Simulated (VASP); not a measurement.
# LuSb (rocksalt type) (Fm-3m) in VASP: further runs

LuSb (rocksalt type) is run at these levels: PBEsol; tasks: single point.

All numbers are computed with VASP 6.6.1; they aren't measurements. Logs are shortened: lines on timing, memory, paths and dates and some standing lists are left out, and cuts for length are marked.

## Step 1: The cell of the first run

It takes space group Fm-3m (No. 225, cubic). The conventional cell has a = 5.058 Å, b = 5.058 Å, c = 5.058 Å, α = 90.00°, β = 90.00°, γ = 90.00°. Lu (site symmetry m-3m) has 6 Sb at 2.53 Å within 3.3 Å. Within 3.3 Å of Sb (site symmetry m-3m) lie 6 Lu at 2.53 Å.

## Step 2: Single point, PBEsol (16.17 Å³/atom)

File POSCAR:

```
LuSb
1.0
    0.0000000000      2.5287736058      2.5287736058
    2.5287736058      0.0000000000      2.5287736058
    2.5287736058      2.5287736058      0.0000000000
Lu Sb
1 1
Direct
    0.0000000000      0.0000000000      0.0000000000
    0.5000000000      0.5000000000      0.5000000000
```

File INCAR.step1:

```
ALGO = Normal
EDIFF = 1E-7
ENCUT = 520
GGA = PS
ISIF = 2
ISMEAR = -1
LASPH = T
LCHARG = T
LREAL = F
LWAVE = F
NBANDS = 22
NELM = 80
PREC = Accurate
SIGMA = 0.1
```

File KPOINTS.step1:

```
k-points
0
Gamma
  12 12 12
```

File INCAR.step2:

```
ALGO = Normal
EDIFF = 1E-7
ENCUT = 520
GGA = PS
ICHARG = 11
ISIF = 2
ISMEAR = -5
LASPH = T
LCHARG = F
LORBIT = 10
LREAL = F
LWAVE = F
NBANDS = 22
NEDOS = 2001
NELM = 80
PREC = Accurate
SIGMA = 0.1
```

File KPOINTS.step2:

```
k-points
0
Gamma
  18 18 18
```

Potentials or basis: VASP PAW PBE potentials, release 64 (Lu, Sb).

Started as:

```
$ cat potpaw_PBE.64/Lu/POTCAR potpaw_PBE.64/Sb/POTCAR > POTCAR
$ cp INCAR.step1 INCAR
$ cp KPOINTS.step1 KPOINTS
$ mpirun -np 1 vasp_std > vasp.out
$ cp INCAR.step2 INCAR
$ cp KPOINTS.step2 KPOINTS
$ mpirun -np 1 vasp_std > vasp.out
```

OUTCAR:

```text
EDIFF = 1E-7
   ENCUT = 520
   GGA = PS
   ICHARG = 11
   ISIF = 2
   ISMEAR = -5
   LASPH = T
   LORBIT = 10
   LREAL = F
   NELM = 80
   PREC = Accurate

 ion  position               nearest neighbor table
   1  0.000  0.000  0.000-   2 2.53   2 2.53   2 2.53   2 2.53   2 2.53   2 2.53
   2  0.500  0.500  0.500-   1 2.53   1 2.53   1 2.53   1 2.53   1 2.53   1 2.53

  LATTYP: Found a face centered cubic cell.
 ALAT       =     5.0575472116

  Lattice vectors:

 A1 = (   0.0000000000,   2.5287736058,   2.5287736058)
 A2 = (   2.5287736058,   0.0000000000,   2.5287736058)
 A3 = (   2.5287736058,   2.5287736058,   0.0000000000)

Analysis of symmetry for initial positions (statically):
=====================================================================
 Subroutine PRICEL returns:
 Original cell was already a primitive cell.

 Routine SETGRP: Setting up the symmetry group for a
 face centered cubic supercell.

 Subroutine GETGRP returns: Found 48 space group operations
 (whereof 48 operations were pure point group operations)
 out of a pool of 48 trial point group operations.

The static configuration has the point symmetry O_h .

Analysis of symmetry for dynamics (positions and initial velocities):
=====================================================================
 Subroutine PRICEL returns:
 Original cell was already a primitive cell.

 Routine SETGRP: Setting up the symmetry group for a
 face centered cubic supercell.

 Subroutine GETGRP returns: Found 48 space group operations
 (whereof 48 operations were pure point group operations)
 out of a pool of 48 trial point group operations.

The dynamic configuration has the point symmetry O_h .

 Subroutine INISYM returns: Found 48 space group operations
 (whereof 48 operations are pure point group operations),
 and found     1 'primitive' translations

----------------------------------------------------------------------------------------

                                     Primitive cell

  volume of cell :      32.3415

  direct lattice vectors                    reciprocal lattice vectors
     0.000000000  2.528773606  2.528773606    -0.197724304  0.197724304  0.197724304
     2.528773606  0.000000000  2.528773606     0.197724304 -0.197724304  0.197724304
     2.528773606  2.528773606  0.000000000     0.197724304  0.197724304 -0.197724304

  length of vectors
     3.576225929  3.576225929  3.576225929     0.342468540  0.342468540  0.342468540

  position of ions in fractional coordinates (direct lattice)
     0.000000000  0.000000000  0.000000000
     0.500000000  0.500000000  0.500000000

  ion indices of the primitive-cell ions
   primitive index   ion index
                 1           1
                 2           2

----------------------------------------------------------------------------------------

 KPOINTS: k-points

Automatic generation of k-mesh.
 Grid dimensions read from file:
 generate k-points for:   18   18   18

 Generating k-lattice:

  Cartesian coordinates                     Fractional coordinates (reciprocal lattice)
    -0.010984684  0.010984684  0.010984684     0.055555556  0.000000000  0.000000000
     0.010984684 -0.010984684  0.010984684     0.000000000  0.055555556  0.000000000
     0.010984684  0.010984684 -0.010984684     0.000000000  0.000000000  0.055555556

  Length of vectors
     0.019026030  0.019026030  0.019026030

  Shift w.r.t. Gamma in fractional coordinates (k-lattice)
     0.000000000  0.000000000  0.000000000

 TETIRR: Found    806 inequivalent tetrahedra from    34992

 Subroutine IBZKPT returns following result:
 ===========================================

 Found    195 irreducible k-points:

 Following reciprocal coordinates:
            Coordinates               Weight
  0.000000  0.000000  0.000000      1.000000
  0.055556  0.000000  0.000000      8.000000
  0.111111  0.000000  0.000000      8.000000
  0.166667  0.000000  0.000000      8.000000
  0.222222  0.000000  0.000000      8.000000
  0.277778  0.000000  0.000000      8.000000
[... 16 lines left out ...]
 -0.277778  0.055556  0.000000     24.000000
 -0.222222  0.055556  0.000000     24.000000
 [... further k-points ...]
   k-points           NKPTS =    195   k-points in BZ     NKDIM =    195   number of bands    NBANDS=     22
   number of dos      NEDOS =   2001   number of ions     NIONS =      2
   total plane-waves  NPLWV =  21952
   dimension x,y,z NGX =    28 NGY =   28 NGZ =   28
   dimension x,y,z NGXF=    56 NGYF=   56 NGZF=   56
   ions per type =               1   1
   NGX,Y,Z   is equivalent  to a cutoff of  13.02, 13.02, 13.02 a.u.
   NGXF,Y,Z  is equivalent  to a cutoff of  26.03, 26.03, 26.03 a.u.
 SYSTEM =  unknown system
   PREC   = accura    normal or accurate (medium, high low for compatibility)
   ISTART =      0    job   : 0-new  1-cont  2-samecut
   ICHARG =     11    charge: 1-file 2-atom 10-const
   ISPIN  =      1    spin polarized calculation?
   LNONCOLLINEAR =      F non collinear calculations
   LSORBIT =      F    spin-orbit coupling
   LASPH  =      T    aspherical Exc in radial PAW
   ENCUT  =  520.0 eV  38.22 Ry    6.18 a.u.   6.65  6.65  6.65*2*pi/ulx,y,z
   NELM   =     80;   NELMIN=  2; NELMDL=  0     # of ELM steps
   EDIFF  = 0.1E-06   stopping-criterion for ELM
   LREAL  =      F    real-space projection
   EDIFFG = 0.1E-05   stopping-criterion for IOM
   NSW    =      0    number of steps for IOM
   IBRION =     -1    ionic relax: 0-MD 1-quasi-New 2-CG
   NFREE  =      0    steps in history (QN), initial steepest desc. (CG)
   ISIF   =      2    stress and relaxation
   ISYM   =      2    0-nonsym 1-usesym 2-fastsym
   POTIM  = 0.5000    time-step for ionic-motion
   TEBEG  =    0.0;   TEEND  =   0.0 temperature during run
   PSTRESS=    0.0 pullay stress
   NELECT =      30.0000    total number of electrons
   NUPDOWN=      -1.0000    fix difference up-down
   EMIN   =  10.00;   EMAX   =-10.00  energy-range for DOS
   EFERMI =   0.00;   METHOD = LEGACY
   ISMEAR =    -5;   SIGMA  =   0.10  broadening in eV -4-tet -1-fermi 0-gaus
   EFERMI_NEDOS =   21; number of points for ismear=-14 and -15
   IALGO  =     38    algorithm
   IMIX   =      4    mixing-type and parameters
     AMIX     =   0.40;   BMIX     =  1.00
     AMIX_MAG =   1.60;   BMIX_MAG =  1.00
  volume/ion in A,a.u.               =      16.17       109.13
  Fermi-wavevector in a.u.,A,eV,Ry     =   1.596597  3.017131 34.682909  2.549122
  Thomas-Fermi vector in A             =   2.694335
   LORBIT       =     10    0 simple, 1 ext, 2 COOP (PROOUT), +10 PAW based schemes
   GGA     = PS    functional components
   LHFCALC =     F    Hartree Fock is set to
   AEXX    =    0.0000 exact exchange contribution
   IVDW    =     0    specifies the selected vdW correction
   LEPSILON=     F    determine dielectric tensor
   LRPA    =     F    only Hartree local field effects (RPA)
 non-spin polarized calculation
 Fermi weights with tetrahedron method with Bloechl corrections
  energy-cutoff  :      520.00
  volume of cell :       32.34
 maximum number of plane-waves:       893

 number of electron      30.0000005 magnetization

 Free energy of the ion-electron system (eV)
  ---------------------------------------------------
  ext. energy  EPLUGINS =         0.00000000
  ---------------------------------------------------
  free energy    TOTEN  =        -7.30693655 eV

  energy without entropy =       -7.30693655  energy(sigma->0) =       -7.30693655

 E-fermi :  10.1509     XC(G=0): -13.3033

 val. band max:       10.2281962424   @ k =   0.1111   0.0000   0.0000
 cond. band min:      10.1125738711   @ k =  -0.0556   0.0556   0.0000
 fundamental gap:     -0.1156223713
 Fermi energy:        10.1509478812

 k-point     1 :       0.0000    0.0000    0.0000
  band No.  band energies     occupation
      1     -45.3741      2.00000
      2     -16.2180      2.00000
      3     -16.2180      2.00000
      4     -16.2180      2.00000
      5      -3.2536      2.00000
      6       5.3322      2.00000
[... 14 lines left out ...]
     21      16.6362      0.00000
     22      20.5302      0.00000

 k-point     2 :       0.0556    0.0000    0.0000
  band No.  band energies     occupation
      1     -45.3733      2.00000
      2     -16.2394      2.00000
      3     -16.2171      2.00000
      4     -16.2171      2.00000
      5      -3.1685      2.00000
      6       5.3273      2.00000
[... 14 lines left out ...]
     21      16.8585      0.00000
     22      20.7975      0.00000

 k-point     3 :       0.1111    0.0000    0.0000
  band No.  band energies     occupation
      1     -45.3708      2.00000
      2     -16.3000      2.00000
      3     -16.2144      2.00000
      4     -16.2144      2.00000
      5      -2.9179      2.00000
      6       5.3118      2.00000
[... 14 lines left out ...]
     21      17.4981      0.00000
     22      21.4620      0.00000
[... 476 lines left out ...]
 k-point    23 :      -0.2778    0.0556    0.0000
  band No.  band energies     occupation
      1     -45.3554      2.00000
      2     -16.6412      2.00000
      3     -16.2309      2.00000
      4     -16.1827      2.00000
      5      -1.0507      2.00000
      6       4.9877      2.00000
[... 14 lines left out ...]
     21      20.2316      0.00000
     22      21.5163      0.00000

 k-point    24 :      -0.2222    0.0556    0.0000
  band No.  band energies     occupation
      1     -45.3602      2.00000
      2     -16.5346      2.00000
      3     -16.2358      2.00000
      4     -16.1868      2.00000
      5      -1.7169      2.00000
      6       5.1826      2.00000
[... 14 lines left out ...]
     21      19.7279      0.00000
     22      20.8290      0.00000

 [... further k-points ...]

------------------------ aborting loop because EDIFF is reached ----------------------------------------

  FORCE on cell =-STRESS in cart. coord.  units (eV):
  Direction    XX          YY          ZZ          XY          YZ          ZX
  --------------------------------------------------------------------------------------
  -------------------------------------------------------------------------------------
  Total       19.2595969     19.2595969     19.2595969      0.0000000      0.0000000     -0.0000000
  in kB      954.1088617    954.1088617    954.1088617      0.0000000      0.0000000     -0.0000000
  external PRESSURE =     954.1088617 kB  Pullay stress =       0.0000000 kB

 VOLUME and BASIS-vectors are now :
 -----------------------------------------------------------------------------
  energy-cutoff  :      520.00
  volume of cell :       32.34
      direct lattice vectors                 reciprocal lattice vectors
     0.000000000  2.528773606  2.528773606    -0.197724304  0.197724304  0.197724304
     2.528773606  0.000000000  2.528773606     0.197724304 -0.197724304  0.197724304
     2.528773606  2.528773606  0.000000000     0.197724304  0.197724304 -0.197724304

 POSITION                                       TOTAL-FORCE (eV/Angst)
 -----------------------------------------------------------------------------------
      0.00000      0.00000      0.00000         0.000000      0.000000      0.000000
      2.52877      2.52877      2.52877        -0.000000      0.000000     -0.000000
 -----------------------------------------------------------------------------------
    total drift:                               -0.000000     -0.000000      0.000000

  FREE ENERGIE OF THE ION-ELECTRON SYSTEM (eV)
  ---------------------------------------------------
  free  energy   TOTEN  =        -7.3069365547 eV

  energy  without entropy=       -7.3069365547  energy(sigma->0) =       -7.30693655

 total charge

# of ion       s       p       d       f       tot
--------------------------------------------------
    1        2.304   6.222   1.884  14.022  24.432
    2        1.183   1.753   0.088   0.000   3.024
--------------------------------------------------
tot          3.487   7.975   1.973  14.022  27.457
```

Run time: 64 s. Hardware: 1 thread of Intel Xeon 6975P-C (Granite Rapids), shared host; peak memory 0.27 GiB.

What came out:

```yaml
Valence_electrons_inside_the_program's_atomic_spheres: Lu 24.43; Sb 3.02
```

Levels at points of the mesh, in eV from the Fermi level:
```
           k point  band 13  band 14  band 15  band 16  band 17  band 18
(0.00, 0.00, 0.00)     0.47     0.47     0.47     2.42     2.42     2.93
(0.50, 0.00, 0.00)    -4.54    -3.22    -3.22     4.05     4.05     4.66
(0.50, 0.50, 0.00)    -3.90    -2.52     0.15     0.15     4.24     4.95
```

Caveat: the PAW data sets were made with another functional, which shifts forces and pressure a little; spin-orbit coupling is left out, which moves the levels of the heavy elements; tetrahedron occupations give inexact forces and stress in metals.

## Step 3: Single point, PBEsol (26.95 Å³/atom)

This run uses another cell than the first one, of 26.95 Å³/atom.

File POSCAR:

```
LuSb
1.0
    0.0000000000      2.9981926357      2.9981926357
    2.9981926357      0.0000000000      2.9981926357
    2.9981926357      2.9981926357      0.0000000000
Lu Sb
1 1
Direct
    0.0000000000      0.0000000000      0.0000000000
    0.5000000000      0.5000000000      0.5000000000
```

File INCAR.step1:

```
ALGO = Normal
EDIFF = 1E-6
ENCUT = 520
GGA = PS
ISIF = 2
ISMEAR = -1
LASPH = T
LCHARG = T
LREAL = F
LWAVE = F
NBANDS = 22
NELM = 60
PREC = Accurate
SIGMA = 0.1
```

KPOINTS.step1 is that of step 2.

File INCAR.step2:

```
ALGO = Normal
EDIFF = 1E-6
ENCUT = 520
GGA = PS
ICHARG = 11
ISIF = 2
ISMEAR = -5
LASPH = T
LCHARG = F
LORBIT = 11
LREAL = F
LWAVE = F
NEDOS = 1001
NELM = 60
PREC = Accurate
SIGMA = 0.1
```

KPOINTS.step2 is that of step 2.

Potentials or basis: VASP PAW PBE potentials, release 64 (Lu, Sb).

Started as:

```
$ cat potpaw_PBE.64/Lu/POTCAR potpaw_PBE.64/Sb/POTCAR > POTCAR
$ cp INCAR.step1 INCAR
$ cp KPOINTS.step1 KPOINTS
$ mpirun -np 1 vasp_std > vasp.out
$ cp INCAR.step2 INCAR
$ cp KPOINTS.step2 KPOINTS
$ mpirun -np 1 vasp_std > vasp.out
```

Run time: 60 s. Hardware: 1 thread of Intel Xeon 6975P-C (Granite Rapids), shared host; peak memory 0.35 GiB.

Results (log left out):

```
Valence electrons inside the program's atomic spheres : Lu 23.13; Sb 2.61
```

Levels at points of the mesh, in eV from the Fermi level:
```tsv
k point	band 11	band 12	band 13	band 14	band 15	band 16	band 17	band 18	band 19
(0.00, 0.00, 0.00)	-5.14	-5.14	0.94	0.94	0.94	1.16	1.16	1.16	1.97
(0.50, 0.00, 0.00)	-5.14	-5.13	-5.04	-1.91	-1.91	3.20	3.31	3.31	3.44
(0.50, 0.50, 0.00)	-5.16	-5.15	-3.41	-0.88	-0.88	-0.62	1.77	2.97	4.13
```

Caveat: the PAW data sets were made with another functional, which shifts forces and pressure a little; spin-orbit coupling is left out, which moves the levels of the heavy elements; tetrahedron occupations give inexact forces and stress in metals.
